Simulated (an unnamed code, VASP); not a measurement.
# SnSe2 in two plane-wave programs, part 2 of 2

One calculation is typed for both programs; each brings its own data sets. How far apart do they land? The cell is taken from a series of runs on this material, whose earlier steps may have relaxed, scaled, displaced or heated it; both programs get it as it stands.

VASP 6.6.1 and the unnamed code.

So far: Starting point; VASP: zone-centre phonons, PBE, pair 1.

## Step 3: unnamed code: zone-centre phonons, PBE, pair 1

Level of this step: the unnamed code beside VASP: Kohn-Sham DFT, plane waves, PBE (unnamed code).

The unnamed code runs on its PAW soft_1 files.

The same cell, functional and mesh now go to the unnamed code, which takes its cutoff from its data sets.

Contents of input.yaml:

```yaml
crystal:
  lattice:
    - [3.7909614183, 0.0, 0.0]
    - [-1.8954807091, 3.350070299, 0.0]
    - [0.0, 0.0, 29.9272]
  atoms:
    - { symbol: Sn, position: [0.0, 0.0, 0.3341441899] }
    - { symbol: Se, position: [0.3326997365, 0.665399473, 0.3878512035] }
    - { symbol: Se, position: [0.6673002635, 0.334600527, 0.2804371763] }
  periodic: [true, true, false]
kpoints:
  mp_grid: { grid: [9, 9, 1] }
hamiltonian:
  xc: pbe
  pseudopotentials: { kind: paw, paw: { folder: soft_1 } }
scf:
  occupations: { method: fixed }
output:
  eigenvalues: true
phonons:
  method: dfpt
```

On the command line:

```sh
dft run input.yaml --threads 4 --pin off --max-ram 16384MiB --backend cpu --events-out ev --progress --plain --runs-dir out
```

Numbers of over 12 decimals in the logs are rounded to 6 here.

The log of the run:

```text
Warning: crystal.symmetry: narrowed to the stabiliser of the run's FFT grids — unitary ops 4 → 2. A phonons.method: dfpt run fills in the rows of the dynamical matrix that it does not solve by its symmetry operations, which is exact only for operations that map its FFT grids onto themselves: filled in by any other, the frequencies could depend on the order in which like atoms are typed, or, by more than the grids' own error, on where the crystal sits among the grids' points. Excluded: 2 operations. The run can therefore solve more perturbations, solve them on more k-points, or both, and cost more. [rest of the remark cut]
Engine: dft, aarch64-unknown-linux-gnu
Pseudopotentials: kind: paw
Pseudopotential: Sn, paw, valence charge 14, recommended cutoff 420 eV (normal), soft_1/Sn.paw
Pseudopotential: Se, paw, valence charge 16, recommended cutoff 420 eV (normal), soft_1/Se.paw
Functional definition: PBE
  parameter kappa = 0.804
  parameter beta = 0.066725
  exchange = pbe_x(kappa = kappa, mu = beta*pi^2/3)
  correlation = pbe_c(beta = beta)
Crystal: 3 atoms, lattice volume = 380.075 Å³
Basis set: ecut = 420 eV, 7461 PW (Γ), exchange–correlation on 54×54×432 points (8 copies of the dense FFT grid, shifted against one another)
Bands: 28, of which v1, the nominal top of the filled ones, is band 23 counted from 1 (22 counted from 0)
Symmetry: 4 space group operations
k-points: 25 of 81 (irreducible under 2 space group operations, time reversal used)
Non-local potential: Sn, projectors of the file, l = 0: 2, l = 1: 2, l = 2: 2, l = 3: 1
Non-local potential: Se, projectors of the file, l = 0: 2, l = 1: 2, l = 2: 3, l = 3: 1
PAW form: soft (Blöchl's): semilocal exchange-correlation on the pseudo side does not see the compensation charge
PAW one-centre angular grid: Sn, 590 points (default); XC on 64 Gauss nodes
PAW one-centre angular grid: Se, 590 points (default); XC on 64 Gauss nodes
Initial density: superposition of atomic densities (neutral atoms: chi_scale 0, normalization atom)
Initial wavefunctions: pseudopotential atomic-orbital guess
Functional: x = pbe(κ = 0.804, μ = 0.219515), c = pbe(β = 0.066725)
iter 1 solved again at ethr=2.25e-3 eV; its pass at ethr=3.10e-3 eV (dr2=1.03e0 eV) is discarded
SCF iter   1: F=—  HF=-16963.751730 eV  |F-HF|=—  |Δ(HF+E_count)|=         —  Δρ=1.35e-2  dr2=1.04e0  ethr=2.25e-3  ⟨swp⟩=1.6  Hψ=3850  notcnv=0  defer=64
preconditioner: auto → Resta (q_TF=auto, 1.919 Å⁻¹)  ε∞=1.4  [insulator: Δε(μ)=1.021 eV  Ē_g=15.738 eV  n_scr=36 (ndim 8)  ℏωp=9.7 eV  f_vac=0.765  ε∞_Penn≈1.4  vacuum switching on, ρ_ref=1.8e-2 e/Å³]
SCF iter   2: F=—  HF=-16963.495828 eV  |F-HF|=—  |Δ(HF+E_count)|=   2.56e-1  Δρ=5.92e-3  dr2=1.62e-1  ethr=2.25e-3  ⟨swp⟩=4.4  Hψ=1263  notcnv=0  defer=73
SCF iter   3: F=—  HF=-16963.475704 eV  |F-HF|=—  |Δ(HF+E_count)|=   2.01e-2  Δρ=3.13e-3  dr2=3.97e-2  ethr=3.52e-4  ⟨swp⟩=3.8  Hψ=1334  notcnv=0  defer=75
SCF iter   4: F=—  HF=-16963.472176 eV  |F-HF|=—  |Δ(HF+E_count)|=   3.53e-3  Δρ=9.10e-4  dr2=2.52e-3  ethr=8.64e-5  ⟨swp⟩=3.5  Hψ=1046  notcnv=0  defer=75
SCF iter   5: F=—  HF=-16963.472440 eV  |F-HF|=—  |Δ(HF+E_count)|=   2.64e-4  Δρ=1.55e-4  dr2=6.78e-5  ethr=5.47e-6  ⟨swp⟩=3.1  Hψ=1161  notcnv=0  defer=75
SCF iter   6: F=—  HF=-16963.472471 eV  |F-HF|=—  |Δ(HF+E_count)|=   3.07e-5  Δρ=4.22e-5  dr2=5.47e-6  ethr=1.47e-7  ⟨swp⟩=3.5  Hψ=1531  notcnv=0  defer=75
SCF iter   7: F=—  HF=-16963.472476 eV  |F-HF|=—  |Δ(HF+E_count)|=   4.73e-6  Δρ=1.19e-5  dr2=3.64e-7  ethr=1.19e-8  ⟨swp⟩=3.0  Hψ=1135  notcnv=0  defer=74
SCF iter   8: F=—  HF=-16963.472514 eV  |F-HF|=—  |Δ(HF+E_count)|=   3.83e-5  Δρ=1.75e-6  dr2=1.42e-8  ethr=7.91e-10  ⟨swp⟩=3.4  Hψ=1469  notcnv=0  defer=73
SCF iter   9: F=—  HF=-16963.472514 eV  |F-HF|=—  |Δ(HF+E_count)|=   1.90e-9  Δρ=3.65e-7  dr2=9.47e-10  ethr=3.08e-11  ⟨swp⟩=3.0  Hψ=1376  notcnv=0  defer=73
SCF iter  10: F=-16963.472514 eV  HF=-16963.472514 eV  |F-HF|=2.18e-11  |Δ(HF+E_count)|=  4.37e-10  Δρ=7.42e-8  dr2=2.21e-11  ethr=1.00e-12  ⟨swp⟩=28.5  Hψ=7167  notcnv=0
SCF 1 converged in 10 iterations: F = -16963.472514 eV  dr2 = 2.21e-11
  greatest PAW one-centre occupation: 1.000 electrons in one spin orbital (limit 2), on the Se atom at site 2 (counted from 0), in its partial waves of l = 2
DFPT response loops at Γ: preconditioner auto → none (the input reference at scf.mixing.eps_inf says where Resta's filter doesn't serve); β = 0.50; Broyden in place of MSR1
SCF converged after 10 iterations
Free energy (F): -16963.472514 eV
Harris-Foulkes:  -16963.472514 eV  (|F-HF|=2.18e-11)
Internal energy: -16963.472514 eV  (E = F + TS)
E sigma→0 (E₀):  -16963.472514 eV
Fermi energy:    -5.898947 eV
--- Per-component energies (eV) ---
  E_band       = -1498.683125
  E_kinetic    = 388.892332
  E_local      = -94498.239190  (includes V_loc(G=0)·N_el)
  E_nonlocal   = -563.636670
  E_hartree    = 47068.527567
  E_xc         = -294.908727
  E_vxc        = -259.579903  (∫ρ·V_xc dr)
  E_paw        = -8631.793667  (= ΣΔE_a)
  E_vpaw       = -703.174655  (= ΣTr[D̂ρ^β])
  E_aug_tail   = -0.000468  (compensation charges beyond the density's cutoff)
  E_ewald      = 39567.686308
  E_smearing   = -0.000000  (= −TS)
  E_closure    = 0.000000  (closes the sum)
  Σ components = -16963.472514   (vs F -16963.472514, Δ=0.00e0)
--- Band table (eV; the first three rows and the last of 25) ---
  k-point 0: bands = [... 19 lower, -6.4557, -6.3518, -6.0798, -5.9722, -4.3863, -2.8518, -1.4101 (-1.4101°), -1.2512, ... 1 higher]
  k-point 1: bands = [... 19 lower, -7.0950, -6.6968, -6.6396, -5.8989, -3.8506, -2.1536, -1.6026 (-1.6026°), -0.9920, ... 1 higher]
  k-point 2: bands = [... 19 lower, -7.7061, -7.2512, -6.8714, -5.9591, -3.9299, -1.8983, -0.6725 (-0.6725°), -0.4948, ... 1 higher]
  k-point 24: bands = [... 19 lower, -9.1294, -8.0168, -7.2015, -6.4736, -4.0665, -1.3115, -0.6016, -0.1016, ... 1 higher]
  ° read free of the cell's end (the report's vacuum.weakly_bound_levels)
--- Phonons (Γ-DFPT): 9 representative perturbations + reference, on 25 of 81 k-points (Σ response iterations 32) ---
  ASR residual: 1.041e-4 → 0.000e0 eV/Å²; symmetrization residual: 2.356e-5 eV/Å²
  The last average, over the group as it would stand without the narrowing to the FFT grids, took up to 8.419e-7 eV/Å² of the zone centre's force constants
  ASR residual per site (eV/Å²): 1.04e-4 7.41e-5 4.89e-5
  Γ frequencies (cm⁻¹): 0.00 0.00 0.00 104.45 106.02 137.45 144.08 179.96 252.78
  non-analytic LO–TO correction: not included (Born effective charges unavailable; polar crystals: no LO–TO splitting at Γ)
```

Elapsed: 67 s, on 4 threads of Arm Neoverse V2, shared host; peak memory 1.3 GiB.

Reading the cycles: dr2 is the Hartree energy of the density residual (eV), the measure of convergence; HF is the Harris–Foulkes estimate of the energy, which meets the free energy F at convergence.

## Step 4: Comparison

Known differences besides the potentials themselves: fixed occupations in the unnamed code, narrow Gaussian smearing in VASP; the unnamed code cuts the interaction across the vacuum, VASP repeats the sheet without a dipole correction; the data sets hold 46 valence electrons in the unnamed code (on its PAW soft_1 files) and 26 in VASP; the cutoff is 420 eV in the unnamed code and 500 eV in VASP. Total energies have different zeros and are not compared.

Both answers:

```csv
quantity,unnamed code,VASP,difference
optical mode 1 (cm⁻¹),104.5,104.7,-0.26 %
optical mode 2 (cm⁻¹),106.0,106.2,-0.18 %
optical mode 3 (cm⁻¹),137.4,138.0,-0.40 %
optical mode 4 (cm⁻¹),144.1,144.6,-0.33 %
optical mode 5 (cm⁻¹),180.0,180.3,-0.17 %
optical mode 6 (cm⁻¹),252.8,253.4,-0.25 %
```

Modes are paired by rising frequency, not by their patterns, so a pair may set unlike modes beside each other; they are those without the splitting of longitudinal modes. Where the cell holds vacuum, a pressure given here is an average over it and none of the material.

## Step 5: unnamed code: zone-centre phonons, PBE, pair 2

Second derivatives magnify differences that forces hide, and they need a tight electronic threshold.

The cell is taken from a series of runs on this material, whose earlier steps may have relaxed, scaled, displaced or heated it; both programs get it as it stands.

input.yaml, the sections that differ from step 3:

```yaml
crystal:
  lattice:
    - [3.8296446981, 0.0, 0.0]
    - [-1.914822349, 3.350070299, 0.0]
    - [0.0, 0.0, 29.9272]
  atoms:
    - { symbol: Sn, position: [0.0, 0.0, 0.3341441899] }
    - { symbol: Se, position: [0.3330561555, 0.666112311, 0.3876442612] }
    - { symbol: Se, position: [0.6669438445, 0.333887689, 0.2806441186] }
  periodic: [true, true, false]
# kpoints, hamiltonian, scf, output, phonons: as in step 3
```

The log of the run:

```text
[...]
Crystal: 3 atoms, lattice volume = 383.953 Å³
Basis set: ecut = 420 eV, 7533 PW (Γ), exchange–correlation on 54×54×432 points (8 copies of the dense FFT grid, shifted against one another)
Bands: 28, of which v1, the nominal top of the filled ones, is band 23 counted from 1 (22 counted from 0)
Symmetry: 4 space group operations
[...]
k-point 24: bands = [... 19 lower, -9.1120, -8.0413, -7.1947, -6.4657, -4.0750, -1.3104, -0.5828, -0.1205, ... 1 higher]
  ° read free of the cell's end (the report's vacuum.weakly_bound_levels)
[...]
ASR residual: 6.647e-5 → 0.000e0 eV/Å²; symmetrization residual: 2.825e-5 eV/Å²
[...]
ASR residual per site (eV/Å²): 6.65e-5 4.01e-5 4.34e-5
  Γ frequencies (cm⁻¹): 0.00 0.00 0.00 104.41 105.21 137.58 141.07 178.34 250.37
[...]
[key lines of the parts left out:]
SCF converged after 10 iterations
Free energy (F): -16963.480160 eV
Fermi energy:    -5.976742 eV
```

Wall time 59 s (4 threads of Arm Neoverse V2, shared host); peak memory 1.4 GiB.

## Step 6: VASP: zone-centre phonons, PBE, pair 2

The same cell, functional and mesh now go to VASP, with its own data sets.

Contents of INCAR:

```
SYSTEM = SnSe2
PREC = Accurate
ENCUT = 500
EDIFF = 1E-08
NELM = 120
ISMEAR = 0
SIGMA = 0.01
LREAL = .FALSE.
ALGO = Normal
GGA = PE
NBANDS = 19
LORBIT = 11
LWAVE = .FALSE.
LCHARG = .FALSE.
ISIF = 2
IBRION = 8
LASPH = .TRUE.
GGA_COMPAT = .FALSE.
EFERMI = MIDGAP
NELMDL = -8
KPAR = 2
```

Contents of POSCAR:

```
SnSe2
1.0
    3.8296446981      0.0000000000      0.0000000000
   -1.9148223490      3.3500702990      0.0000000000
    0.0000000000      0.0000000000     29.9272000000
Sn Se
1 2
Direct
    0.0000000000      0.0000000000      0.3341441899
    0.3330561555      0.6661123110      0.3876442612
    0.6669438445      0.3338876890      0.2806441186
```

Contents of KPOINTS:

```
Automatic mesh
0
Gamma
9 9 1
0 0 0
```

Potentials, in the order of the species: Sn_d and Se (PBE family, release 64).

On the command line:

```sh
mpirun -np 2 vasp_std
```

The log of the run:

```text
[... set-up lines as in an earlier step ...]
 entering main loop
       N       E                     dE             d eps       ncg     rms          rms(c)
DAV:   1     0.176064258084E+03    0.17606E+03   -0.10142E+04  1142   0.984E+02
DAV:   2     0.886405177118E+01   -0.16720E+03   -0.16357E+03  1314   0.215E+02
DAV:   3    -0.115916186138E+02   -0.20456E+02   -0.20399E+02  1198   0.876E+01
DAV:   4    -0.121260579615E+02   -0.53444E+00   -0.53378E+00  1291   0.174E+01
[...]
DAV:  26    -0.118605810493E+02   -0.57894E-07    0.14799E-09  1061   0.767E-05    0.231E-05
DAV:  27    -0.118605810602E+02   -0.10913E-07    0.17609E-09   956   0.610E-05    0.743E-06
DAV:  28    -0.118605810654E+02   -0.51796E-08    0.17853E-09   837   0.322E-05
   1 F= -.11860581E+02 E0= -.11860581E+02  d E =0.000000E+00
 Linear response reoptimize wavefunctions to high precision
DAV:   1    -0.118605810673E+02   -0.18854E-08    0.18041E-09   971   0.166E-05
DAV:   2    -0.118605810673E+02    0.54570E-11    0.18235E-09   690   0.817E-06
[...]
RMM:  11    -0.792872559106E-01   -0.22852E-07   -0.34420E-08  2091   0.353E-05    0.480E-06
RMM:  12    -0.792872805446E-01   -0.24634E-07    0.16366E-08  2021   0.225E-05    0.139E-06
RMM:  13    -0.792872785957E-01    0.19489E-08    0.30358E-08  1945   0.165E-05    0.691E-07
 first order change of Fermi-energy  -0.11294E+00
 force on displaced ion       2 direction 2 :  -0.000  -2.775   0.067
 Linear response progress:
  Degree of freedom:   6/  6
       N       E                     dE             d eps       ncg     rms          rms(c)
RMM:   1    -0.115186576340E+00   -0.11519E+00    0.66175E-02  2177   0.148E+00
RMM:   2    -0.113432948443E+00    0.17536E-02   -0.23092E-03  1716   0.243E-01    0.933E-02
RMM:   3    -0.113217263388E+00    0.21569E-03   -0.27907E-04  1846   0.903E-02    0.428E-02
RMM:   4    -0.113162992234E+00    0.54271E-04   -0.57588E-05  1881   0.420E-02    0.232E-02
[...]
RMM:  20    -0.113156019198E+00    0.14781E-08    0.10964E-06  1792   0.128E-05    0.392E-07
RMM:  21    -0.113156018569E+00    0.62922E-09    0.11021E-06  1615   0.120E-05    0.133E-07
RMM:  22    -0.113156017867E+00    0.70201E-09    0.11031E-06  1269   0.108E-05    0.986E-08
 first order change of Fermi-energy   0.31110E+00
 force on displaced ion       2 direction 3 :   0.000   0.063  -8.564
 Linear response finished
```

Parts of OUTCAR (step 6):

```text
  Total        0.5220501      0.1453886      0.0343969      0.0000000      0.0009341      0.0000000
  in kB        2.1784335      0.6066839      0.1435327      0.0000000      0.0038978      0.0000000
  external PRESSURE =       0.9762167 kB  Pullay stress =       0.0000000 kB

 POSITION                                       TOTAL-FORCE (eV/Angst)
 -----------------------------------------------------------------------------------
      0.00000      0.00000     10.00000         0.000000      0.000000      0.000000
      0.00000      2.23152     11.60111         0.000000      0.000222      0.014462
      1.91482      1.11855      8.39889        -0.000000     -0.000222     -0.014462
 -----------------------------------------------------------------------------------
    total drift:                               -0.000000     -0.000000      0.000082

[... 1 part as in an earlier step ...]

[... 1 further part left out ...]
```

## Step 7: Side by side

What differs besides the data sets and the points named for the pairs above, as far as they apply: the data sets hold 46 valence electrons in the unnamed code (on its PAW soft_1 files) and 26 in VASP. Total energies have different zeros and are not compared.

Both answers:

| quantity | unnamed code | VASP | difference |
| --- | --- | --- | --- |
| optical mode 1 (cm⁻¹) | 104.4 | 104.7 | -0.26 % |
| optical mode 2 (cm⁻¹) | 105.2 | 105.5 | -0.25 % |
| optical mode 3 (cm⁻¹) | 137.6 | 138.2 | -0.47 % |
| optical mode 4 (cm⁻¹) | 141.1 | 141.7 | -0.43 % |
| optical mode 5 (cm⁻¹) | 178.3 | 178.7 | -0.19 % |
| optical mode 6 (cm⁻¹) | 250.4 | 251.0 | -0.24 % |

Modes are paired by rising frequency, not by their patterns, so a pair may set unlike modes beside each other; they are those without the splitting of longitudinal modes. Where the cell holds vacuum, a pressure given here is an average over it and none of the material.

## Step 8: What came out

| Property | Result |
| --- | --- |
| r.m.s. difference of the optical zone-centre modes, each program's sorted by frequency (zone-centre phonons, PBE, pair 1) | 0.43 cm⁻¹ |
| r.m.s. difference of the optical zone-centre modes, each program's sorted by frequency (zone-centre phonons, PBE, pair 2) | 0.49 cm⁻¹ |

What this shows: The r.m.s. difference of the optical zone-centre modes, each program's sorted by frequency is 0.43 cm⁻¹ (zone-centre phonons, PBE, pair 1). The data sets hold unlike numbers of valence electrons (46 in the unnamed code and 26 in VASP), so part of the differences may come from the potentials. How closely two codes agree says nothing of how well the functional describes the real material.

[Lines on the potential files, build, host, timing and source positions are cut from VASP's logs without a mark.]

[Logs are printed without paths, hosts, clocks, repeated set-up lines and the standing remarks that a program may print on its own settings, such as how far it seeks lower states.]

[Hosts, paths, dates, database ids (printed as entryN), source tags and the programs' standing remarks are cut or masked in the printed files.]

[VASP runs that did not converge can be left out without a line of their own.]
